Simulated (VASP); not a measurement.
# Rb2NaRhF6 (P1) in VASP: single point with r2SCAN

Aim: the single point of Rb2NaRhF6 with r2SCAN.

All numbers are computed with VASP 6.6.1; they aren't measurements. Logs are shortened: lines on timing, memory, paths and dates and some standing lists are left out, and cuts for length are marked.

## (1) The cell of the first run

The typed cell holds 10 atoms: a = 5.978 Å, b = 5.958 Å, c = 6.061 Å, α = 59.89°, β = 60.75°, γ = 59.72°.

## (2) Single point, r2SCAN

POSCAR

```
Rb2NaRhF6
1.0
   -0.0043970000      4.2117150000      4.2419670000
    4.2221630000      0.0340000000      4.2035700000
    4.3096070000      4.2607620000     -0.0534440000
Na Rh Rb F
1 1 2 6
Direct
    0.4915800000      0.4852220000      0.5030490000
    0.0036990000      0.9887140000      0.9897740000
    0.2464590000      0.2469330000      0.2412400000
    0.7338460000      0.7511420000      0.7527970000
    0.7601550000      0.2353860000      0.2291250000
    0.2239770000      0.7746400000      0.2184110000
    0.2195090000      0.7792730000      0.7684600000
    0.7799970000      0.2397850000      0.7638160000
    0.2374210000      0.2292910000      0.7591210000
    0.7657690000      0.7735590000      0.2449510000
```

INCAR.step1

```
ALGO = Normal
EDIFF = 1E-4
ENCUT = 520
GGA = PE
ISMEAR = 0
LASPH = True
LCHARG = False
LREAL = False
LWAVE = True
NBANDS = 52
NELM = 80
PREC = Accurate
SIGMA = 0.0189
```

INCAR.step2

```
ALGO = Normal
EDIFF = 1E-7
ENCUT = 520
ISIF = 2
ISMEAR = 0
ISTART = 1
LASPH = True
LCHARG = False
LMIXTAU = True
LREAL = False
LWAVE = False
METAGGA = R2SCAN
NBANDS = 52
NELM = 80
PREC = Accurate
SIGMA = 0.0189
```

KPOINTS

```
Automatic mesh
0
Gamma
  4 4 4
  0 0.5 0
```

Potentials or basis: VASP PAW PBE potentials, release 64 (Na_pv, Rh_pv, Rb_sv, F).

On the command line:

```console
$ cat potpaw_PBE.64/Na_pv/POTCAR potpaw_PBE.64/Rh_pv/POTCAR potpaw_PBE.64/Rb_sv/POTCAR potpaw_PBE.64/F/POTCAR > POTCAR
$ cp INCAR.step1 INCAR
$ mpirun -np 1 vasp_std > vasp.out
$ cp INCAR.step2 INCAR
$ mpirun -np 1 vasp_std > vasp.out
```

OUTCAR:

```text
EDIFF = 1E-7
   ENCUT = 520
   ISIF = 2
   ISMEAR = 0
   ISTART = 1
   LASPH = True
   LREAL = False
   METAGGA = R2SCAN
   NELM = 80
   PREC = Accurate

 ion  position               nearest neighbor table
   1  0.492  0.485  0.503-   9 2.17   5 2.24   8 2.33   6 2.33   4 3.55   3 3.65   3 3.67   3 3.69
                             3 3.70   4 3.71   4 3.71   4 3.73
   2  0.004  0.989  0.990-   7 1.84   6 1.90   8 1.90  10 1.94   9 2.02   5 2.07   4 3.58   3 3.59
                             4 3.64   3 3.68   4 3.69   3 3.71   3 3.72   4 3.80
   3  0.246  0.247  0.241-   6 2.96  10 2.96   5 2.98   5 3.00   7 3.00  10 3.00   9 3.00   6 3.01
                             7 3.02   8 3.03   9 3.06   8 3.08   2 3.59   1 3.65   1 3.67   2 3.68
   4  0.734  0.751  0.753-   8 2.89   9 2.90  10 2.93   7 2.95   6 2.97   5 2.98   5 3.03   7 3.04
                             9 3.05   8 3.10   6 3.13  10 3.15   1 3.55   2 3.58   2 3.64   2 3.69
   5  0.760  0.235  0.229-   2 2.07   1 2.24   4 2.98   3 2.98   3 3.00   4 3.03
   6  0.224  0.775  0.218-   2 1.90   1 2.33   3 2.96   4 2.97   3 3.01   4 3.13
   7  0.220  0.779  0.768-   2 1.84   4 2.95   3 3.00   3 3.02   4 3.04
   8  0.780  0.240  0.764-   2 1.90   1 2.33   4 2.89   3 3.03   3 3.08   4 3.10
   9  0.237  0.229  0.759-   2 2.02   1 2.17   4 2.90   3 3.00   4 3.05   3 3.06
  10  0.766  0.774  0.245-   2 1.94   4 2.93   3 2.96   3 3.00   4 3.15

  LATTYP: Found a triclinic cell.
 ALAT       =     5.9580044598
 B/A-ratio  =     1.0033050161
 C/A-ratio  =     1.0069832943
 COS(alpha) =     0.0071542929
 COS(beta)  =     0.4862609855
 COS(gamma) =     0.5041687240

  Lattice vectors:

 A1 = (   4.2221630000,   0.0340000000,   4.2035700000)
 A2 = (  -0.0043970000,   4.2117150000,   4.2419670000)
 A3 = (  -0.0874440000,  -4.2267620000,   4.2570140000)

Analysis of symmetry for initial positions (statically):
=====================================================================
 Subroutine PRICEL returns:
 Original cell was already a primitive cell.

 Routine SETGRP: Setting up the symmetry group for a
 triclinic supercell.

 Subroutine GETGRP returns: Found  1 space group operations
 (whereof  1 operations were pure point group operations)
 out of a pool of  2 trial point group operations.

The static configuration has the point symmetry C_1 .

Analysis of symmetry for dynamics (positions and initial velocities):
=====================================================================
 Subroutine PRICEL returns:
 Original cell was already a primitive cell.
[... 128 lines left out ...]
   IBRION =     -1    ionic relax: 0-MD 1-quasi-New 2-CG
   NFREE  =      0    steps in history (QN), initial steepest desc. (CG)
   ISIF   =      2    stress and relaxation
   ISYM   =      2    0-nonsym 1-usesym 2-fastsym
   POTIM  = 0.5000    time-step for ionic-motion
   TEBEG  =    0.0;   TEEND  =   0.0 temperature during run
   PSTRESS=    0.0 pullay stress
   NELECT =      82.0000    total number of electrons
   NUPDOWN=      -1.0000    fix difference up-down
   EMIN   =  10.00;   EMAX   =-10.00  energy-range for DOS
   EFERMI =   0.00;   METHOD = LEGACY
   ISMEAR =     0;   SIGMA  =   0.02  broadening in eV -4-tet -1-fermi 0-gaus
   EFERMI_NEDOS =   21; number of points for ismear=-14 and -15
   IALGO  =     38    algorithm
   IMIX   =      4    mixing-type and parameters
     AMIX     =   0.40;   BMIX     =  1.00
     AMIX_MAG =   1.60;   BMIX_MAG =  1.00
  volume/ion in A,a.u.               =      15.30       103.26
  Fermi-wavevector in a.u.,A,eV,Ry     =   1.329738  2.512840 24.057848  1.768202
  Thomas-Fermi vector in A             =   2.458877
   LORBIT       =      0    0 simple, 1 ext, 2 COOP (PROOUT), +10 PAW based schemes
   METAGGA = R2SCAN    functional components
   LHFCALC =     F    Hartree Fock is set to
   AEXX    =    0.0000 exact exchange contribution
   IVDW    =     0    specifies the selected vdW correction
   LEPSILON=     F    determine dielectric tensor
   LRPA    =     F    only Hartree local field effects (RPA)
 non-spin polarized calculation
 Gauss-broadening in eV      SIGMA  =   0.02
  energy-cutoff  :      520.00
  volume of cell :      153.02
 maximum number of plane-waves:      4141
 NGX is ok and might be reduce to    48
   NGX = 23   NGY = 23   NGZ = 23

 number of electron      82.0000004 magnetization

 Free energy of the ion-electron system (eV)
  ---------------------------------------------------
  ext. energy  EPLUGINS =         0.00000000
  ---------------------------------------------------
  free energy    TOTEN  =      -100.06682607 eV

  energy without entropy =     -100.06682607  energy(sigma->0) =     -100.06682607

 E-fermi :   1.1289     XC(G=0):  -9.9395

 val. band max:        0.9471334949   @ k =   0.5000   0.1250   0.5000
 cond. band min:       3.4781938118   @ k =   0.5000   0.3750   0.0000
 fundamental gap:      2.5310603169
 Fermi energy:         1.1288789990

 k-point     1 :       0.0000    0.1250    0.0000
  band No.  band energies     occupation
      1     -46.9101      2.00000
      2     -46.8419      2.00000
      3     -46.7848      2.00000
      4     -25.2769      2.00000
      5     -25.1648      2.00000
      6     -23.7172      2.00000
[... 1309 lines left out ...]
     51      10.5729      0.00000
     52      10.9216      0.00000

 [... further k-points ...]
[... 5 lines left out ...]
  --------------------------------------------------------------------------------------
  -------------------------------------------------------------------------------------
  Total        4.0321334      6.6458173      1.2757707     -0.3281069     -0.0390383      0.2924195
  in kB       42.2187070     69.5854486     13.3580376     -3.4354642     -0.4087529      3.0617972
  external PRESSURE =      41.7207311 kB  Pullay stress =       0.0000000 kB

 VOLUME and BASIS-vectors are now :
 -----------------------------------------------------------------------------
  energy-cutoff  :      520.00
  volume of cell :      153.02
      direct lattice vectors                 reciprocal lattice vectors
    -0.004397000  4.211715000  4.241967000    -0.117060148  0.119864770  0.116608413
     4.222163000  0.034000000  4.203570000     0.119588453 -0.119469989  0.118741936
     4.309607000  4.260762000 -0.053444000     0.114758340  0.117168181 -0.116213632

 POSITION                                       TOTAL-FORCE (eV/Angst)
 -----------------------------------------------------------------------------------
      4.21447      4.23026      4.09805         0.045611     -0.027724      0.333927
      8.44003      4.26639      4.11892         4.843856      0.047636      1.326728
      2.08116      2.07428      2.07058         0.054898      0.033193      0.005788
      6.41248      6.32378      6.23020        -0.083235      0.099190      0.104472
      1.97793      4.18581      4.20177        -0.356647      0.055373      0.062093
      4.21094      1.90026      4.19468        -0.208941      2.274616     -0.127679
      6.60101      4.22523      4.16581        -3.506040     -0.011944     -0.122902
      4.30073      6.54772      4.27585        -0.233524     -2.199328     -0.285223
      4.23857      4.24218      1.93040        -0.156138     -0.045563     -0.080158
      4.31837      4.29518      6.48699        -0.399840     -0.225448     -1.217045
 -----------------------------------------------------------------------------------
    total drift:                                0.003349      0.001073     -0.009443

  FREE ENERGIE OF THE ION-ELECTRON SYSTEM (eV)
  ---------------------------------------------------
  free  energy   TOTEN  =      -100.0668260722 eV

  energy  without entropy=     -100.0668260722  energy(sigma->0) =     -100.06682607
```

OUTCAR.step1:

```text
EDIFF = 1E-4
   ENCUT = 520
   GGA = PE
   ISMEAR = 0
[... 1582 lines left out ...]
      6.60101      4.22523      4.16581        -3.622176     -0.022790     -0.113194
      4.30073      6.54772      4.27585        -0.217322     -2.295093     -0.260243
      4.23857      4.24218      1.93040        -0.150746     -0.045620      0.010748
      4.31837      4.29518      6.48699        -0.365816     -0.211683     -1.330229
 -----------------------------------------------------------------------------------
    total drift:                               -0.006530     -0.002221      0.000113

  FREE ENERGIE OF THE ION-ELECTRON SYSTEM (eV)
  ---------------------------------------------------
  free  energy   TOTEN  =       -44.5180865231 eV

  energy  without entropy=      -44.5180865231  energy(sigma->0) =      -44.51808652
```

Run time: 23 min. Hardware: 1 thread of Intel Xeon 8481C, shared host; peak memory 0.5 GiB.

Results:

```yaml
Free_energy: -100.0668 eV
Pressure: 4.2 GPa
Largest_force: 5.022 eV/Å
Band_gap_on_the_k_mesh: 2.53 eV (least direct gap 2.62 eV)
```

Forces in eV/Å, atoms in the order of the input:
```
Na   0.046 -0.028  0.334
Rh   4.844  0.048  1.327
Rb   0.055  0.033  0.006
Rb  -0.083  0.099  0.104
F   -0.357  0.055  0.062
F   -0.209  2.275 -0.128
F   -3.506 -0.012 -0.123
F   -0.234 -2.199 -0.285
F   -0.156 -0.046 -0.080
F   -0.400 -0.225 -1.217
```

Levels at points of the mesh, in eV from the valence-band top:
| k point | band 37 | band 38 | band 39 | band 40 | band 41 | band 42 | band 43 | band 44 | band 45 | band 46 |
| --- | --- | --- | --- | --- | --- | --- | --- | --- | --- | --- |
| (0.00, 0.12, 0.00) | -3.22 | -3.20 | -0.30 | -0.21 | -0.12 | 2.88 | 3.39 | 4.96 | 7.26 | 7.31 |

Caveat: the stress differs along the axes, from 1 to 7 GPa; the PAW data sets were made with another functional, which shifts forces and pressure a little; a shifted mesh leaves out Γ, where band edges can lie. A k mesh can miss the band edges.
